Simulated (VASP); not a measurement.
All values below come from PBEsol GGA, VASP's PBE PAW potentials (set 64) (plane waves; VASP).

VASP ran on this input.

### INCAR
```
NELM = 100
ENCUT = 480
PREC = Accurate
LASPH = .True.   # aspherical one-centre terms
ALGO = Normal   # blocked Davidson
ISIF = 2   # forces and stress, cell fixed
LCHARG = .False.
EDIFF = 1E-7
SYSTEM = Mg2Sn
ISMEAR = 1   # Methfessel-Paxton
SIGMA = 0.1   # width (eV)
LWAVE = .False.
LMAXMIX = 4
LREAL = .False.   # projection in real space or not
GGA = PS   # PBEsol
```

**KPOINTS**
```
Automatic mesh
0
Gamma
8 8 8
0 0 0
```

### POSCAR
```
Mg2Sn
1
    0.0000000000     3.2702828563     3.2702828563
    3.3714256251     0.0000000000     3.2702828563
    3.3714256251     3.2702828563     0.0000000000
Mg Sn
2 1
Direct
  0.2500000000   0.2500000000   0.2500000000
  0.7500000000   0.7500000000   0.7500000000
  0.0000000000   1.0000000000   1.0000000000
```

POTCAR, in this order: Mg Sn_d (PBE.64 set). Program: vasp_std.

Output of the run:

### OSZICAR
```
       N       E                     dE             d eps       ncg     rms          rms(c)
DAV:   1     0.892288053023E+02    0.89229E+02   -0.82620E+03  1539   0.139E+03
DAV:   2    -0.156388708769E+01   -0.90793E+02   -0.88772E+02  1579   0.313E+02
DAV:   3    -0.843745323054E+01   -0.68736E+01   -0.68231E+01  1934   0.838E+01
DAV:   4    -0.861112607691E+01   -0.17367E+00   -0.17364E+00  1842   0.148E+01
DAV:   5    -0.861689205736E+01   -0.57660E-02   -0.57659E-02  2114   0.244E+00    0.348E+00
DAV:   6    -0.836143802877E+01    0.25545E+00   -0.24355E-01  1869   0.218E+00    0.194E+00
DAV:   7    -0.828103159670E+01    0.80406E-01   -0.22516E-01  1804   0.344E+00    0.420E-01
DAV:   8    -0.828084670549E+01    0.18489E-03   -0.13057E-02  1844   0.146E+00    0.159E-01
DAV:   9    -0.828081697771E+01    0.29728E-04   -0.92526E-04  1919   0.408E-01    0.329E-02
DAV:  10    -0.828079670801E+01    0.20270E-04   -0.12585E-04  1779   0.658E-02    0.120E-02
DAV:  11    -0.828079778373E+01   -0.10757E-05   -0.10233E-05  1777   0.360E-02    0.665E-03
DAV:  12    -0.828079767234E+01    0.11139E-06   -0.67541E-07  1975   0.106E-02    0.319E-03
DAV:  13    -0.828079772903E+01   -0.56685E-07   -0.31527E-07  1729   0.685E-03
   1 F= -.82807977E+01 E0= -.82810155E+01  d E =0.653432E-03
```

**OUTCAR**
```
------------------------ aborting loop because EDIFF is reached ----------------------------------------
  FORCE on cell =-STRESS in cart. coord.  units (eV):
  Direction    XX          YY          ZZ          XY          YZ          ZX
  --------------------------------------------------------------------------------------
  Total        0.8306594      1.6005956      1.6005956      0.0000000      0.0000000     -0.0000000
  in kB       18.4552258     35.5613289     35.5613289      0.0000000      0.0000000     -0.0000000
  external PRESSURE =      29.8592945 kB  Pullay stress =       0.0000000 kB
  volume of cell :       72.11
      direct lattice vectors                 reciprocal lattice vectors
     0.000000000  3.270282856  3.270282856    -0.148305214  0.152891974  0.152891974
     3.371425625  0.000000000  3.270282856     0.148305214 -0.152891974  0.152891974
     3.371425625  3.270282856  0.000000000     0.148305214  0.152891974 -0.152891974
  FREE ENERGIE OF THE ION-ELECTRON SYSTEM (eV)
  ---------------------------------------------------
  free  energy   TOTEN  =        -8.2807977290 eV

  energy  without entropy=       -8.2814511614  energy(sigma->0) =       -8.28101554
```
(Selected blocks of OUTCAR.)

OUTCAR:
```
 val. band max:        4.6148988969   @ k =   0.2500   0.1250   0.1250

 cond. band min:       4.6722455809   @ k =   0.5000   0.5000   0.0000


 Fermi energy:         4.6613394039

 k-point     1 :       0.0000    0.0000    0.0000
  band No.  band energies     occupation
      1     -16.2294      2.00000
      2     -16.2294      2.00000
      3     -16.2233      2.00000
      4     -16.1840      2.00000
      5     -16.1765      2.00000
      6      -4.7606      2.00000
      7       4.5903      1.92663
      8       4.7334      0.06611
      9       4.7334      0.06611
     10       6.4248     -0.00000
     11       6.9030      0.00000
     12       6.9030      0.00000
     13       7.0689      0.00000

 k-point     2 :       0.1250    0.0000    0.0000
  band No.  band energies     occupation
      1     -16.2292      2.00000
      2     -16.2288      2.00000
      3     -16.2227      2.00000
      4     -16.1838      2.00000
      5     -16.1765      2.00000
      6      -4.6248      2.00000
      7       3.3774      2.00000
      8       4.4322      2.00560
      9       4.5467      2.06881
     10       6.4337     -0.00000
     11       7.2175      0.00000
     12       7.3041      0.00000
     13       7.8880      0.00000

 k-point     3 :       0.2500    0.0000    0.0000
  band No.  band energies     occupation
      1     -16.2287      2.00000
      2     -16.2273      2.00000
      3     -16.2212      2.00000
      4     -16.1834      2.00000
      5     -16.1764      2.00000
      6      -4.2378      2.00000
      7       1.6408      2.00000
      8       4.0685      2.00000
      9       4.2304      2.00000
     10       5.9837     -0.00000
     11       7.3868      0.00000
     12       7.4830      0.00000
     13       9.2870      0.00000

 k-point     4 :       0.3750   -0.0000   -0.0000
  band No.  band energies     occupation
      1     -16.2283      2.00000
      2     -16.2258      2.00000
      3     -16.2198      2.00000
...
```

Unless said otherwise, spin-orbit coupling is left out, though it shifts the bands of the heavy elements here.

The compound is Mg2Sn in the antifluorite structure. This cell was strained or had an atom moved on purpose.
